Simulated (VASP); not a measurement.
A convergence study with VASP on SnSe₂ (atoms displaced from the space group 164 structure): a few settings are varied, all else stays as given below, so the limit is that of these other settings. The cell's lengths are 1 % over those of the tabulated start and one atom is moved, so it is off equilibrium.

```
SnSe2
1.0
    1.92405    -3.33255     0.00000
    1.92405     3.33255     0.00000
    0.00000     0.00000     6.20140
Sn Se
1 2
Direct
  0.00000   0.00000   0.00000
  0.33333   0.66667   0.25000
  0.68241   0.34908   0.75000
```

Calculation: PBE GGA, VASP's PBE PAW potentials (set 64) (plane waves; VASP). The last row used: 550 eV cut-off, 6×6×3 Γ-centred mesh, Gaussian smearing of 0.050 eV, potentials Sn_d Se.

```json
[
 {"setting": "ALGO = Normal, EDIFF = 1E-2", "E (eV/atom)": "-3.9319", "pressure (GPa)": "3.13", "largest force (eV/Å)": "0.474", "electronic steps": "8"},
 {"setting": "ALGO = Normal, EDIFF = 1E-3", "E (eV/atom)": "-3.9321", "pressure (GPa)": "3.03", "largest force (eV/Å)": "0.492", "electronic steps": "9"},
 {"setting": "ALGO = Normal, EDIFF = 1E-4", "E (eV/atom)": "-3.9321", "pressure (GPa)": "3.25", "largest force (eV/Å)": "0.489", "electronic steps": "10"},
 {"setting": "ALGO = Normal, EDIFF = 1E-5", "E (eV/atom)": "-3.9321", "pressure (GPa)": "3.18", "largest force (eV/Å)": "0.488", "electronic steps": "12"},
 {"setting": "ALGO = Normal, EDIFF = 1E-6", "E (eV/atom)": "-3.9321", "pressure (GPa)": "3.18", "largest force (eV/Å)": "0.488", "electronic steps": "12"},
 {"setting": "ALGO = Normal, EDIFF = 1E-7", "E (eV/atom)": "-3.9321", "pressure (GPa)": "3.17", "largest force (eV/Å)": "0.488", "electronic steps": "14"},
 {"setting": "ALGO = Normal, EDIFF = 1E-8", "E (eV/atom)": "-3.9321", "pressure (GPa)": "3.18", "largest force (eV/Å)": "0.488", "electronic steps": "16"},
 {"setting": "ALGO = Normal, EDIFF = 1E-9", "E (eV/atom)": "-3.9321", "pressure (GPa)": "3.18", "largest force (eV/Å)": "0.488", "electronic steps": "18"},
 {"setting": "ALGO = Fast, EDIFF = 1E-2", "E (eV/atom)": "-3.9320", "pressure (GPa)": "1.30", "largest force (eV/Å)": "0.401", "electronic steps": "8"},
 {"setting": "ALGO = Fast, EDIFF = 1E-3", "E (eV/atom)": "-3.9321", "pressure (GPa)": "3.45", "largest force (eV/Å)": "0.467", "electronic steps": "9"},
 {"setting": "ALGO = Fast, EDIFF = 1E-4", "E (eV/atom)": "-3.9321", "pressure (GPa)": "3.23", "largest force (eV/Å)": "0.490", "electronic steps": "11"},
 {"setting": "ALGO = Fast, EDIFF = 1E-5", "E (eV/atom)": "-3.9321", "pressure (GPa)": "3.11", "largest force (eV/Å)": "0.487", "electronic steps": "12"},
 {"setting": "ALGO = Fast, EDIFF = 1E-6", "E (eV/atom)": "-3.9321", "pressure (GPa)": "3.16", "largest force (eV/Å)": "0.488", "electronic steps": "14"},
 {"setting": "ALGO = Fast, EDIFF = 1E-7", "E (eV/atom)": "-3.9321", "pressure (GPa)": "3.17", "largest force (eV/Å)": "0.488", "electronic steps": "15"},
 {"setting": "ALGO = Fast, EDIFF = 1E-8", "E (eV/atom)": "-3.9321", "pressure (GPa)": "3.18", "largest force (eV/Å)": "0.488", "electronic steps": "18"},
 {"setting": "ALGO = Fast, EDIFF = 1E-9", "E (eV/atom)": "-3.9321", "pressure (GPa)": "3.17", "largest force (eV/Å)": "0.488", "electronic steps": "21"},
 {"setting": "ALGO = All, EDIFF = 1E-2", "E (eV/atom)": "-3.9317", "pressure (GPa)": "3.12", "largest force (eV/Å)": "0.409", "electronic steps": "10"},
 {"setting": "ALGO = All, EDIFF = 1E-3", "E (eV/atom)": "-3.9320", "pressure (GPa)": "3.00", "largest force (eV/Å)": "0.524", "electronic steps": "11"},
 {"setting": "ALGO = All, EDIFF = 1E-4", "E (eV/atom)": "-3.9321", "pressure (GPa)": "3.18", "largest force (eV/Å)": "0.480", "electronic steps": "13"},
 {"setting": "ALGO = All, EDIFF = 1E-5", "E (eV/atom)": "-3.9321", "pressure (GPa)": "3.22", "largest force (eV/Å)": "0.491", "electronic steps": "15"},
 {"setting": "ALGO = All, EDIFF = 1E-6", "E (eV/atom)": "-3.9321", "pressure (GPa)": "3.17", "largest force (eV/Å)": "0.487", "electronic steps": "17"},
 {"setting": "ALGO = All, EDIFF = 1E-7", "E (eV/atom)": "-3.9321", "pressure (GPa)": "3.18", "largest force (eV/Å)": "0.487", "electronic steps": "19"},
 {"setting": "ALGO = All, EDIFF = 1E-8", "E (eV/atom)": "-3.9321", "pressure (GPa)": "3.18", "largest force (eV/Å)": "0.489", "electronic steps": "21"},
 {"setting": "ALGO = All, EDIFF = 1E-9", "E (eV/atom)": "-3.9321", "pressure (GPa)": "3.18", "largest force (eV/Å)": "0.487", "electronic steps": "24"}
]
```

Left out are rungs that failed or repeat a setting and relaxations that didn't move; long series are thinned to 24 rows.

The compound is SnSe2 in the 1T layered structure. The cell was not relaxed at this level, it is distorted from the ideal structure.
